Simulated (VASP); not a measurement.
Output of a VASP run:

### OUTCAR
```
 ion  position               nearest neighbor table
   1  0.000  0.000  0.000-   2 2.33   2 2.43   2 2.43   2 2.43   2 2.43   2 2.53
   2  0.521  0.479  0.521-   1 2.33   1 2.43   1 2.43   1 2.43   1 2.43   1 2.53
  LATTYP: Found a face centered cubic cell.
 ALAT       =     4.8555125312
 Subroutine PRICEL returns:
 Original cell was already a primitive cell.
 Subroutine GETGRP returns: Found  8 space group operations
The static configuration has the point symmetry C_4v.
The dynamic configuration has the point symmetry C_4v.
 Subroutine INISYM returns: Found  8 space group operations
 Subroutine IBZKPT returns following result:
 Found    102 irreducible k-points:

 Following reciprocal coordinates:
            Coordinates               Weight
  0.000000  0.000000  0.000000      1.000000
  0.100000  0.000000  0.000000      8.000000
  0.200000  0.000000  0.000000      8.000000
  0.300000  0.000000  0.000000      8.000000
  0.400000  0.000000  0.000000      8.000000
  0.500000  0.000000  0.000000      4.000000
  0.100000  0.100000  0.000000      4.000000
  0.100000  0.000000  0.100000      2.000000
  0.200000  0.100000  0.000000     16.000000
  0.100000  0.000000  0.200000      8.000000
  0.300000  0.100000  0.000000     16.000000
  0.100000  0.000000  0.300000      8.000000
  0.400000  0.100000  0.000000     16.000000
  0.100000  0.000000  0.400000      8.000000
  0.500000  0.100000  0.000000     16.000000
  0.100000  0.000000  0.500000      8.000000
 -0.400000  0.100000  0.000000     16.000000
  0.100000  0.000000 -0.400000      8.000000
 -0.300000  0.100000  0.000000     16.000000
  0.100000  0.000000 -0.300000      8.000000
 -0.200000  0.100000  0.000000     16.000000
  0.100000  0.000000 -0.200000      8.000000
 -0.100000  0.100000  0.000000      8.000000
  0.100000  0.000000 -0.100000      4.000000
  0.200000  0.200000  0.000000      4.000000
  0.200000  0.000000  0.200000      2.000000
  0.300000  0.200000  0.000000     16.000000
  0.200000  0.000000  0.300000      8.000000
  0.400000  0.200000  0.000000     16.000000
  0.200000  0.000000  0.400000      8.000000
  0.500000  0.200000  0.000000     16.000000
  0.200000  0.000000  0.500000      8.000000
 -0.400000  0.200000  0.000000     16.000000
  0.200000  0.000000 -0.400000      8.000000
 -0.300000  0.200000  0.000000     16.000000
  0.200000  0.000000 -0.300000      8.000000
 -0.200000  0.200000  0.000000      8.000000
  0.200000  0.000000 -0.200000      4.000000
  0.300000  0.300000  0.000000      4.000000
  0.300000  0.000000  0.300000      2.000000
   k-points           NKPTS =    102   k-points in BZ     NKDIM =    102   number of bands    NBANDS=     12
   number of dos      NEDOS =    301   number of ions     NIONS =      2
   total plane-waves  NPLWV =  21952
   dimension x,y,z NGX =    28 NGY =   28 NGZ =   28
   dimension x,y,z NGXF=    56 NGYF=   56 NGZF=   56
   ions per type =               1   1
   PREC   = accura    normal or accurate (medium, high low for compatibility)
   ISTART =      0    job   : 0-new  1-cont  2-samecut
   ICHARG =      2    charge: 1-file 2-atom 10-const
   ISPIN  =      1    spin polarized calculation?
   LNONCOLLINEAR =      F non collinear calculations
   LSORBIT =      F    spin-orbit coupling
   INIWAV =      1    electr: 0-lowe 1-rand  2-diag
   ENCUT  =  600.0 eV  44.10 Ry    6.64 a.u.   6.86  6.86  6.86*2*pi/ulx,y,z
   NELM   =    100;   NELMIN=  2; NELMDL= -5     # of ELM steps
   EDIFF  = 0.1E-06   stopping-criterion for ELM
   LREAL  =      F    real-space projection
   NLSPLINE    = F    spline interpolate recip. space projectors
   LMAXMIX     =    4 max onsite mixed and CHGCAR
   VOSKOWN=      0    Vosko Wilk Nusair interpolation
   EDIFFG = 0.1E-05   stopping-criterion for IOM
   NSW    =      0    number of steps for IOM
   NBLOCK =      1;   KBLOCK =      1    inner block; outer block
   IBRION =     -1    ionic relax: 0-MD 1-quasi-New 2-CG
...
```

OSZICAR:
```
       N       E                     dE             d eps       ncg     rms          rms(c)
DAV:   1     0.603566440923E+02    0.60357E+02   -0.95385E+03  2448   0.150E+03
DAV:   2    -0.186392790888E+02   -0.78996E+02   -0.72682E+02  3152   0.276E+02
DAV:   3    -0.223791808492E+02   -0.37399E+01   -0.37091E+01  3260   0.544E+01
DAV:   4    -0.225007905732E+02   -0.12161E+00   -0.12154E+00  3160   0.884E+00
DAV:   5    -0.225029777316E+02   -0.21872E-02   -0.21869E-02  3232   0.101E+00    0.341E+01
DAV:   6    -0.193155175872E+02    0.31875E+01   -0.16051E+01  3016   0.305E+01    0.335E+01
DAV:   7    -0.191535327895E+02    0.16198E+00   -0.12671E+00  3124   0.867E+00    0.243E+01
DAV:   8    -0.191347236024E+02    0.18809E-01   -0.27110E-01  2880   0.495E+00    0.763E+00
DAV:   9    -0.191228176604E+02    0.11906E-01   -0.50944E-02  3384   0.181E+00    0.770E-01
DAV:  10    -0.191228272334E+02   -0.95731E-05   -0.62894E-04  2916   0.271E-01    0.629E-01
DAV:  11    -0.191228889760E+02   -0.61743E-04   -0.89755E-04  2888   0.321E-01    0.793E-02
DAV:  12    -0.191228875012E+02    0.14749E-05   -0.60559E-05  2960   0.827E-02    0.106E-01
DAV:  13    -0.191228874089E+02    0.92291E-07   -0.33459E-06  3504   0.182E-02    0.301E-02
DAV:  14    -0.191228867643E+02    0.64453E-06   -0.11147E-06  2992   0.104E-02    0.104E-02
DAV:  15    -0.191228865218E+02    0.24255E-06   -0.34282E-07  2852   0.604E-03    0.312E-04
DAV:  16    -0.191228865178E+02    0.40045E-08   -0.10103E-08  1480   0.114E-03
   1 F= -.19122887E+02 E0= -.19122882E+02  d E =-.961007E-05
```

File OUTCAR:
```
------------------------ aborting loop because EDIFF is reached ----------------------------------------
  FORCE on cell =-STRESS in cart. coord.  units (eV):
  Direction    XX          YY          ZZ          XY          YZ          ZX
  --------------------------------------------------------------------------------------
  Total       -0.0997035      0.3109111     -0.0997035     -0.0000000      0.0000000      0.0000000
  in kB       -5.5818172     17.4061021     -5.5818172     -0.0000000      0.0000000      0.0000000
  external PRESSURE =       2.0808226 kB  Pullay stress =       0.0000000 kB
  volume of cell :       28.62
      direct lattice vectors                 reciprocal lattice vectors
     0.000000000  2.427756266  2.427756266    -0.205951482  0.205951482  0.205951482
     2.427756266  0.000000000  2.427756266     0.205951482 -0.205951482  0.205951482
     2.427756266  2.427756266  0.000000000     0.205951482  0.205951482 -0.205951482
 POSITION                                       TOTAL-FORCE (eV/Angst)
 -----------------------------------------------------------------------------------
      0.00000      0.00000      0.00000         0.000000      0.242904      0.000000
      2.42776      2.52776      2.42776         0.000000     -0.242904      0.000000
 -----------------------------------------------------------------------------------
    total drift:                                0.000000     -0.000131      0.000000
  FREE ENERGIE OF THE ION-ELECTRON SYSTEM (eV)
  ---------------------------------------------------
  free  energy   TOTEN  =       -19.1228865178 eV

  energy  without entropy=      -19.1228769077  energy(sigma->0) =      -19.12288171
```
(Selected blocks of OUTCAR.)

**POSCAR**
```
YN
1
    0.0000000000     2.4277562656     2.4277562656
    2.4277562656    -0.0000000000     2.4277562656
    2.4277562656     2.4277562656     0.0000000000
Y N
1 1
Direct
  0.0000000000   0.0000000000   0.0000000000
  0.5205951482   0.4794048518   0.5205951482
```

Problem. Write an INCAR and KPOINTS that could have produced this output.

Solution. One answer among several that fit: the input of the run itself, PBEsol GGA, plane waves, VASP's PBE PAW potentials (set 64).

**KPOINTS**
```
Automatic
0
Gamma
  10 10 10
```

INCAR:
```
! general
SYSTEM  = YN
PREC    = Accurate
ENCUT   = 600   ! plane-wave cut-off (eV)
LREAL   = F
LASPH   = T

! electronic loop
EDIFF   = 1E-7
NELM    = 100   ! most electronic steps
ALGO    = Normal
LMAXMIX = 4

! smearing
ISMEAR  = 0   ! Gaussian
SIGMA   = 0.05

! functional
GGA     = PS

! ions
ISIF    = 2   ! forces and stress, cell fixed

! output
LWAVE   = F
LCHARG  = F
```

POTCAR, in this order: Y_sv N (PBE.64 set). Program: vasp_std.

The compound is YN in the rock salt structure. This cell was strained or had an atom moved on purpose.
